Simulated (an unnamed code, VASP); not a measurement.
# Cross-check of Zr2CO2 (Zr2CO2 MXene, 1 layer) between VASP and the unnamed code, part 2 of 2

One calculation is typed for both programs; each brings its own data sets. How far apart do they land? Of the first pair: The structure shown is the start of the unnamed-code relaxation below; VASP solves that cell, so the two are compared at the walk's first step.

VASP 6.6.1 and the unnamed code.

So far: The structure; the unnamed code: relaxation, PBE.

### 3. VASP: single point, PBE, start cell, pair 1

Level of this step: PBE; plane waves and PAW (O, Zr_sv, C) (VASP).

The same cell, functional, mesh and smearing now go to VASP, with its own data sets.

Lines of VASP's logs that name or quote its potential files are left out.

INCAR reads:

```
SYSTEM = Zr2CO2
PREC = Accurate
ENCUT = 520
EDIFF = 1E-06
NELM = 120
ISMEAR = -1
SIGMA = 0.05
LREAL = .FALSE.
ALGO = Normal
GGA = PE
NBANDS = 26
LASPH = .TRUE.
LORBIT = 11
LWAVE = .FALSE.
LCHARG = .FALSE.
ISIF = 2
LDIPOL = .TRUE.
IDIPOL = 3
DIPOL = 0.5 0.5 0.5
LVHAR = .TRUE.
GGA_COMPAT = .FALSE.
EFERMI = MIDGAP
NELMDL = -8
KPAR = 2
```

POSCAR reads:

```
Zr2CO2
1.0
    3.2890000000      0.0000000000      0.0000000000
   -1.6445000000      2.8483580000      0.0000000000
    0.0000000000      0.0000000000     21.9529470000
O Zr C
2 2 1
Direct
    0.3333333333      0.6666666667      0.3871917515
    0.6666666667      0.3333333333      0.6128082485
    0.6666666667      0.3333333333      0.4408848616
    0.3333333333      0.6666666667      0.5591151384
    0.0000000000      0.0000000000      0.5000000000
```

KPOINTS reads:

```
Automatic mesh
0
Gamma
12 12 1
0 0 0
```

PAW data sets: O, Zr_sv and C (PBE family, release 64).

The run is started by

```bash
mpirun -np 2 vasp_std
```

Numbers of over 12 decimals in the logs are rounded to 6 here.

The program printed:

```text
[banner, memory and clock lines left out]
running    2 mpi-ranks, on    1 nodes
 distrk:  each k-point on    1 cores,    2 groups
 distr:  one band on    1 cores,    1 groups

 POSCAR found type information on POSCAR O ZrC
 POSCAR found :  3 types and       5 ions
 LDA part: xc-table for (Slater+PW92), standard interpolation
 POSCAR, INCAR and KPOINTS ok, starting setup
 FFT: planning ... GRIDC
 FFT: planning ... GRID_SOFT
 FFT: planning ... GRID
 WAVECAR not read
 entering main loop
       N       E                     dE             d eps       ncg     rms          rms(c)
DAV:   1     0.412043099712E+03    0.41204E+03   -0.19875E+04  1100   0.132E+03
DAV:   2    -0.840136198242E+01   -0.42044E+03   -0.41274E+03  1242   0.370E+02
DAV:   3    -0.528280021401E+02   -0.44427E+02   -0.43862E+02  1434   0.110E+02
DAV:   4    -0.557496226297E+02   -0.29216E+01   -0.29177E+01  1646   0.259E+01
DAV:   5    -0.559050642161E+02   -0.15544E+00   -0.15543E+00  1454   0.364E+00
DAV:   6    -0.559074410686E+02   -0.23769E-02   -0.23768E-02  1488   0.640E-01
DAV:   7    -0.559075540021E+02   -0.11293E-03   -0.11293E-03  1502   0.916E-02
DAV:   8    -0.559075558494E+02   -0.18472E-05   -0.18473E-05  1400   0.161E-02    0.301E+01
DAV:   9    -0.470236085685E+02    0.88839E+01   -0.69580E+01  1132   0.415E+01    0.135E+01
DAV:  10    -0.466678090671E+02    0.35580E+00   -0.12323E+01  1306   0.179E+01    0.789E+00
DAV:  11    -0.464080885033E+02    0.25972E+00   -0.23408E+00  1262   0.951E+00    0.221E+00
DAV:  12    -0.463865932128E+02    0.21495E-01   -0.29223E-01  1286   0.323E+00    0.645E-01
DAV:  13    -0.463886130028E+02   -0.20198E-02   -0.59794E-02  1392   0.139E+00    0.364E-01
DAV:  14    -0.463861537336E+02    0.24593E-02   -0.10209E-02  1464   0.536E-01    0.116E-01
[...]
DAV:  20    -0.463865834354E+02   -0.85617E-04   -0.72868E-06  1092   0.150E-02    0.350E-03
DAV:  21    -0.463866208008E+02   -0.37365E-04   -0.12248E-06   800   0.611E-03    0.154E-03
DAV:  22    -0.463866419317E+02   -0.21131E-04   -0.10942E-06   852   0.381E-03    0.113E-03
DAV:  23    -0.463866483193E+02   -0.63876E-05   -0.44204E-07   726   0.277E-03    0.392E-04
DAV:  24    -0.463866538816E+02   -0.55623E-05   -0.32759E-07   746   0.178E-03    0.476E-04
DAV:  25    -0.463866553429E+02   -0.14613E-05   -0.55570E-08   580   0.114E-03    0.180E-04
DAV:  26    -0.463866566314E+02   -0.12886E-05   -0.44926E-08   572   0.804E-04    0.227E-04
DAV:  27    -0.463866568735E+02   -0.24208E-06   -0.11596E-08   566   0.548E-04
   1 F= -.46386657E+02 E0= -.46386643E+02  d E =-.279409E-04
```

Hardware: 2 MPI ranks of Intel Xeon Platinum 8259CL at 2.50GHz (Skylake/Cascade Lake), shared host.

Parts of OUTCAR (step 3):

```text
ion  position               nearest neighbor table
   1  0.333  0.667  0.387-   3 2.24   3 2.24   3 2.24
   2  0.667  0.333  0.613-   4 2.24   4 2.24   4 2.24
   3  0.667  0.333  0.441-   1 2.24   1 2.24   1 2.24   5 2.30   5 2.30   5 2.30   4 3.22   4 3.22
                             4 3.22
   4  0.333  0.667  0.559-   2 2.24   2 2.24   2 2.24   5 2.30   5 2.30   5 2.30   3 3.22   3 3.22
                             3 3.22
   5  0.000  0.000  0.500-   3 2.30   4 2.30   3 2.30   4 2.30   3 2.30   4 2.30

  LATTYP: Found a hexagonal cell.
 ALAT       =     3.2890000000
 C/A-ratio  =     6.6746570386

 Subroutine GETGRP returns: Found 12 space group operations
 (whereof 12 operations were pure point group operations)

The static configuration has the point symmetry D_3d.

 Found     19 irreducible k-points:

   k-points           NKPTS =     19   k-points in BZ     NKDIM =     19   number of bands    NBANDS=     26

   dimension x,y,z NGX =    24 NGY =   24 NGZ =  168
   dimension x,y,z NGXF=    48 NGYF=   48 NGZF=  336

   ENCUT  =  520.0 eV  38.22 Ry    6.18 a.u.   6.12  6.12 40.82*2*pi/ulx,y,z

   NELECT =      40.0000    total number of electrons

 k-points in reciprocal lattice and weights: Automatic mesh
   0.00000000  0.00000000  0.00000000       0.007
   0.08333333  0.00000000  0.00000000       0.042
   0.16666667  0.00000000  0.00000000       0.042
   0.25000000  0.00000000  0.00000000       0.042
   0.33333333  0.00000000  0.00000000       0.042
   0.41666667  0.00000000  0.00000000       0.042
   0.50000000  0.00000000  0.00000000       0.021
   0.08333333  0.08333333  0.00000000       0.042
   0.16666667  0.08333333  0.00000000       0.083
[...]
0.33333333  0.25000000  0.00000000       0.083
   0.33333333  0.33333333  0.00000000       0.014

 dipolmoment           0.000000      0.000000     -0.000000 electrons x Angstroem

 average (electrostatic) potential at core
       1 -77.1216       2 -77.1216       3 -86.0597       4 -86.0597       5 -55.9335

 E-fermi :  -2.8120

 k-point     1 :       0.0000    0.0000    0.0000
  band No.  band energies     occupation
    ...
     16      -5.4735      2.00000
     17      -5.4735      2.00000
     18      -3.5891      2.00000
     19      -3.1544      1.99788
     20      -3.1544      1.99788
     21      -1.0544      0.00000
     22      -1.0544      0.00000
     23      -0.5257      0.00000
     24       1.0609      0.00000
     25       1.0609      0.00000
    ...

 k-point     2 :       0.0833    0.0000    0.0000
  band No.  band energies     occupation
    ...
     16      -5.4467      2.00000
     17      -5.3584      2.00000
     18      -3.6215      2.00000
     19      -3.4762      2.00000
     20      -3.3558      1.99996
     21      -1.1151      0.00000
     22      -0.8103      0.00000
     23      -0.4075      0.00000
     24       1.0885      0.00000
     25       1.1549      0.00000
    ...

 k-point     3 :       0.1667    0.0000    0.0000
  band No.  band energies     occupation
    ...
     16      -5.3906      2.00000
     17      -5.0673      2.00000
     18      -4.4952      2.00000
     19      -3.7139      2.00000
     20      -3.4400      1.99999
     21      -1.4816      0.00000
     22      -0.3013      0.00000
     23       0.0275      0.00000
     24       1.1268      0.00000
     25       1.4537      0.00000
    ...

  Total       -1.1892913     -1.1892917     -1.5691032      0.0000000      0.0000000     -0.0000000
  in kB       -9.2650452     -9.2650481    -12.2239289      0.0000000      0.0000000     -0.0000000
  external PRESSURE =     -10.2513407 kB  Pullay stress =       0.0000000 kB

  energy-cutoff  :      520.00
  volume of cell :      205.66
      direct lattice vectors                 reciprocal lattice vectors
     3.289000000  0.000000000  0.000000000     0.304043782  0.175539732  0.000000000
    -1.644500000  2.848358000  0.000000000     0.000000000  0.351079464  0.000000000
     0.000000000  0.000000000 21.952947000     0.000000000  0.000000000  0.045551971

 POSITION                                       TOTAL-FORCE (eV/Angst)
 -----------------------------------------------------------------------------------
     -0.00000      1.89891      8.50000        -0.000000      0.000000      2.914081
      1.64450      0.94945     13.45295         0.000000     -0.000000     -2.914081
      1.64450      0.94945      9.67872         0.000000      0.000000     -4.982063
     -0.00000      1.89891     12.27423         0.000000      0.000000      4.982063
      0.00000      0.00000     10.97647        -0.000000      0.000000      0.000000
 -----------------------------------------------------------------------------------
    total drift:                                0.000000      0.000000     -0.000000

  FREE ENERGIE OF THE ION-ELECTRON SYSTEM (eV)
  ---------------------------------------------------
  free  energy   TOTEN  =       -46.3866568735 eV

  energy  without entropy=      -46.3866289326  energy(sigma->0) =      -46.38664290

 vacuum level on the upper side and lower side of the slab         4.531         4.531

 total charge
# of ion       s       p       d       tot
------------------------------------------
    1        1.574   3.363   0.000   4.937
    2        1.574   3.363   0.000   4.937
    3        2.177   6.052   1.485   9.715
    4        2.177   6.052   1.485   9.715
    5        0.882   1.564   0.000   2.446
--------------------------------------------------
tot          8.386  20.394   2.970  31.749

[... 3 further parts left out ...]
```

### 4. Comparison

Known differences besides the potentials themselves: the cutoff is 420 eV in the unnamed code and 520 eV in VASP. Total energies have different zeros and are not compared.

Forces (eV/Å; atoms numbered as in POSCAR):

```csv
atom,"unnamed code x, y, z","VASP x, y, z"
O1,"0.000, 0.000, 2.938","0.000, 0.000, 2.914"
O2,"0.000, 0.000, -2.938","0.000, 0.000, -2.914"
Zr3,"0.000, 0.000, -4.986","0.000, 0.000, -4.982"
Zr4,"0.000, 0.000, 4.986","0.000, 0.000, 4.982"
C5,"0.000, 0.000, 0.000","0.000, 0.000, 0.000"
```

The forces differ by 9.0 meV/Å r.m.s., which is 0.4 % of the r.m.s. force of 2.108 eV/Å (both taken over all components). Where the cell holds vacuum, a pressure given here is an average over it and none of the material.

### 5. The unnamed code: relaxation, PBE

This run makes the geometry at which the two programs are then compared.

The structure compared here is the end of the unnamed-code relaxation.

This is the run of step 2 again, met here at its other cell.

### 6. VASP: single point, PBE, cell relaxed in part, pair 2

The same cell, functional, mesh and smearing now go to VASP, with its own data sets.

Changes to INCAR since step 3:

```diff
@@ -2,3 +2,3 @@
 PREC = Accurate
-ENCUT = 520
+ENCUT = 600
 EDIFF = 1E-06
```

POSCAR reads:

```
Zr2CO2
1.0
    3.3064745760      0.0000000000      0.0000000000
   -1.6532372880      2.8634909798      0.0000000000
    0.0000000000      0.0000000000     21.9529467956
O Zr C
2 2 1
Direct
    0.3333333333      0.6666666667      0.3944477602
    0.6666666667      0.3333333333      0.6055522398
    0.6666666667      0.3333333333      0.4363121073
    0.3333333333      0.6666666667      0.5636878927
    0.0000000000      0.0000000000      0.5000000000
```

KPOINTS is that of step 3.

The run is started by

```bash
mpirun -np 2 vasp_std
```

The program printed:

```text
[... set-up lines as in an earlier step ...]
 entering main loop
       N       E                     dE             d eps       ncg     rms          rms(c)
DAV:   1     0.449330528568E+03    0.44933E+03   -0.21137E+04  1076   0.147E+03
DAV:   2    -0.720539080963E+01   -0.45654E+03   -0.44702E+03  1232   0.390E+02
DAV:   3    -0.540341058402E+02   -0.46829E+02   -0.46582E+02  1448   0.117E+02
DAV:   4    -0.572959104432E+02   -0.32618E+01   -0.32558E+01  1710   0.274E+01
[...]
DAV:  24    -0.473638412373E+02   -0.36656E-05   -0.24737E-07   854   0.141E-03    0.295E-04
DAV:  25    -0.473638423740E+02   -0.11368E-05   -0.51284E-08   680   0.788E-04    0.164E-04
DAV:  26    -0.473638432977E+02   -0.92363E-06   -0.12402E-08   532   0.450E-04
   1 F= -.47363843E+02 E0= -.47363842E+02  d E =-.338851E-05
```

OUTCAR, selected parts (step 6):

```text
  Total        0.1344876      0.1344876     -0.0146567      0.0000000      0.0000000      0.0000000
  in kB        1.0366666      1.0366666     -0.1129776      0.0000000      0.0000000      0.0000000
  external PRESSURE =       0.6534518 kB  Pullay stress =       0.0000000 kB

 POSITION                                       TOTAL-FORCE (eV/Angst)
 -----------------------------------------------------------------------------------
     -0.00000      1.90899      8.65929         0.000000     -0.000000     -0.025198
      1.65324      0.95450     13.29366        -0.000000      0.000000      0.025198
      1.65324      0.95450      9.57834         0.000000     -0.000000      0.006195
     -0.00000      1.90899     12.37461        -0.000000      0.000000     -0.006195
      0.00000      0.00000     10.97647        -0.000000      0.000000      0.000000
 -----------------------------------------------------------------------------------
    total drift:                                0.000000      0.000000     -0.000000

  FREE ENERGIE OF THE ION-ELECTRON SYSTEM (eV)
  ---------------------------------------------------
  free  energy   TOTEN  =       -47.3638432977 eV

  energy  without entropy=      -47.3638399092  energy(sigma->0) =      -47.36384160

[... 1 part as in an earlier step ...]

[... 2 further parts left out ...]
[key lines of the parts left out:]
E-fermi :  -0.8039
```

### 7. Differences

What differs besides the data sets and the points named for the pairs above, as far as they apply: the cutoff is 420 eV in the unnamed code and 600 eV in VASP; the unnamed code's pressure holds a Pulay correction, VASP's none. Total energies have different zeros and are not compared.

Compared:

```csv
quantity,unnamed code,VASP,difference
pressure (GPa),0.02,0.07,-0.04
gap on the k mesh (eV),0.965,0.963,+0.002
```

The largest component of a force difference here is 22 meV/Å. A gap on the mesh is an upper bound, since the band edges may lie between its points. Where the cell holds vacuum, a pressure given here is an average over it and none of the material.

### 8. What came out

| Quantity | Value |
| --- | --- |
| r.m.s. force difference (single point, PBE, start cell, pair 1) | 0.43 % of the r.m.s. force |
| difference in gap on the k mesh (single point, PBE, cell relaxed in part, pair 2) | 0.0019 eV |
| r.m.s. force difference (single point, PBE, cell relaxed in part, pair 2) | 8.4 meV/Å |

In words: The r.m.s. force difference is 8.4 meV/Å (single point, PBE, cell relaxed in part, pair 2), within the 12 meV/Å picked in this series as the mark of a large difference. How closely two codes agree says nothing of how well the functional describes the real material.

[Lines on the potential files, build, host, timing and source positions are cut from VASP's logs without a mark.]

[Logs are printed without paths, hosts, clocks, repeated set-up lines and the standing remarks that a program may print on its own settings, such as how far it seeks lower states.]

[Hosts, paths, dates, database ids (printed as entryN), source tags and the programs' standing remarks are cut or masked in the printed files.]

[VASP runs that did not converge can be left out without a line of their own.]
